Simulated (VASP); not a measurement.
Given:

```
Tl27Br26
1.0
   12.14998     0.00000     0.00000
    0.00000    12.14998     0.00000
    0.00000     0.00000    12.14998
Tl Br
27 26
Direct
  0.00000   0.00000   0.00000
  0.00000   0.00000   0.33333
  0.00000   0.00000   0.66667
  0.00000   0.33333   0.00000
  0.00000   0.33333   0.33333
  0.00000   0.33333   0.66667
  0.00000   0.66667   0.00000
  0.00000   0.66667   0.33333
  0.00000   0.66667   0.66667
  0.33333   0.00000   0.00000
  0.33333   0.00000   0.33333
  0.33333   0.00000   0.66667
  0.33333   0.33333   0.00000
  0.33333   0.33333   0.33333
  0.33333   0.33333   0.66667
  0.33333   0.66667   0.00000
  0.33333   0.66667   0.33333
  0.33333   0.66667   0.66667
  0.66667   0.00000   0.00000
  0.66667   0.00000   0.33333
  0.66667   0.00000   0.66667
  0.66667   0.33333   0.00000
  0.66667   0.33333   0.33333
  0.66667   0.33333   0.66667
  0.66667   0.66667   0.00000
  0.66667   0.66667   0.33333
  0.66667   0.66667   0.66667
  0.16667   0.16667   0.16667
  0.16667   0.16667   0.50000
  0.16667   0.16667   0.83333
  0.16667   0.50000   0.16667
  0.16667   0.50000   0.50000
  0.16667   0.50000   0.83333
  0.16667   0.83333   0.16667
  0.16667   0.83333   0.50000
  0.16667   0.83333   0.83333
  0.50000   0.16667   0.16667
  0.50000   0.16667   0.50000
  0.50000   0.16667   0.83333
  0.50000   0.50000   0.16667
  0.50000   0.50000   0.83333
  0.50000   0.83333   0.16667
  0.50000   0.83333   0.50000
  0.50000   0.83333   0.83333
  0.83333   0.16667   0.16667
  0.83333   0.16667   0.50000
  0.83333   0.16667   0.83333
  0.83333   0.50000   0.16667
  0.83333   0.50000   0.50000
  0.83333   0.50000   0.83333
  0.83333   0.83333   0.16667
  0.83333   0.83333   0.50000
  0.83333   0.83333   0.83333
```
Cell charge +1.

Level of theory: PBE GGA, VASP's PBE PAW potentials (set 64) (plane waves; VASP). Settings: PREC = Normal, LREAL = Auto, ISYM = 0, NELECT = 532.0, EDIFF = 1E-5, 400 eV cut-off, 1×1×1 Γ-centred mesh, Gaussian smearing of 0.050 eV, potentials Tl_d Br.

The cell is charged, with a uniform compensating background. The supercell is sampled at Γ alone, which is coarse: total energies, pressure and levels can be off, energies of defects by several tenths of an eV.

### Question
The ions are relaxed in the fixed cell, starting from these ideal sites with no displacement to break the symmetry, so distortions of lower symmetry are not tried. Predict the relaxed structure.

### Answer

```
Tl27Br26
1.0
   12.14998     0.00000     0.00000
    0.00000    12.14998     0.00000
    0.00000     0.00000    12.14998
Tl Br
27 26
Direct
  0.00000   0.00000   0.00000
  0.00000   0.00000   0.33661
  0.00000   0.00000   0.66339
  0.00000   0.33661   0.00000
  0.00000   0.33143   0.33143
  0.00000   0.33143   0.66857
  0.00000   0.66339   0.00000
  0.00000   0.66857   0.33143
  0.00000   0.66857   0.66857
  0.33661   0.00000   0.00000
  0.33143   0.00000   0.33143
  0.33143   0.00000   0.66857
  0.33143   0.33143   0.00000
  0.32522   0.32522   0.32522
  0.32522   0.32522   0.67478
  0.33143   0.66857   0.00000
  0.32522   0.67478   0.32522
  0.32522   0.67478   0.67478
  0.66339   0.00000   0.00000
  0.66857   0.00000   0.33143
  0.66857   0.00000   0.66857
  0.66857   0.33143   0.00000
  0.67478   0.32522   0.32522
  0.67478   0.32522   0.67478
  0.66857   0.66857   0.00000
  0.67478   0.67478   0.32522
  0.67478   0.67478   0.67478
  0.16665   0.16665   0.16665
  0.16458   0.16458   0.50000
  0.16665   0.16665   0.83335
  0.16458   0.50000   0.16458
  0.18367   0.50000   0.50000
  0.16458   0.50000   0.83542
  0.16665   0.83335   0.16665
  0.16458   0.83542   0.50000
  0.16665   0.83335   0.83335
  0.50000   0.16458   0.16458
  0.50000   0.18367   0.50000
  0.50000   0.16458   0.83542
  0.50000   0.50000   0.18367
  0.50000   0.50000   0.81633
  0.50000   0.83542   0.16458
  0.50000   0.81633   0.50000
  0.50000   0.83542   0.83542
  0.83335   0.16665   0.16665
  0.83542   0.16458   0.50000
  0.83335   0.16665   0.83335
  0.83542   0.50000   0.16458
  0.81633   0.50000   0.50000
  0.83542   0.50000   0.83542
  0.83335   0.83335   0.16665
  0.83542   0.83542   0.50000
  0.83335   0.83335   0.83335
```
Cell charge +1.

### Question
How much energy does the relaxation gain?

### Answer
The energy (σ→0) changes by -6.5 meV/atom, in 15 ionic steps.

| step | E(σ→0) (eV) | max force (eV/Å) | pressure (GPa) | volume (Å³) |
|---|---|---|---|---|
| 1 | -149.1244 | 0.282 | -0.96 | 1793.61 |
| 2 | -149.1743 | 0.333 | -0.95 | 1793.61 |
| 3 | -149.2951 | 0.154 | -0.92 | 1793.61 |
| 4 | -149.3513 | 0.131 | -0.90 | 1793.61 |
| 5 | -149.3589 | 0.081 | -0.87 | 1793.61 |
| 6 | -149.3745 | 0.061 | -0.87 | 1793.61 |
| 7 | -149.4141 | 0.133 | -0.79 | 1793.61 |
| 8 | -149.4485 | 0.065 | -0.83 | 1793.61 |
| 9 | -149.4605 | 0.109 | -0.83 | 1793.61 |
| 10 | -149.4622 | 0.054 | -0.84 | 1793.61 |
| 11 | -149.4658 | 0.059 | -0.83 | 1793.61 |
| 12 | -149.4667 | 0.035 | -0.83 | 1793.61 |
| 13 | -149.4667 | 0.034 | -0.83 | 1793.61 |
| 14 | -149.4667 | 0.035 | -0.83 | 1793.61 |
| 15 | -149.4689 | 0.029 | -0.83 | 1793.61 |

The cell is a supercell with a defect, built from a database entry that may be metastable or hypothetical: vac_Br, charge +1. The run is not spin-polarised, so no state with unpaired spins was tried.
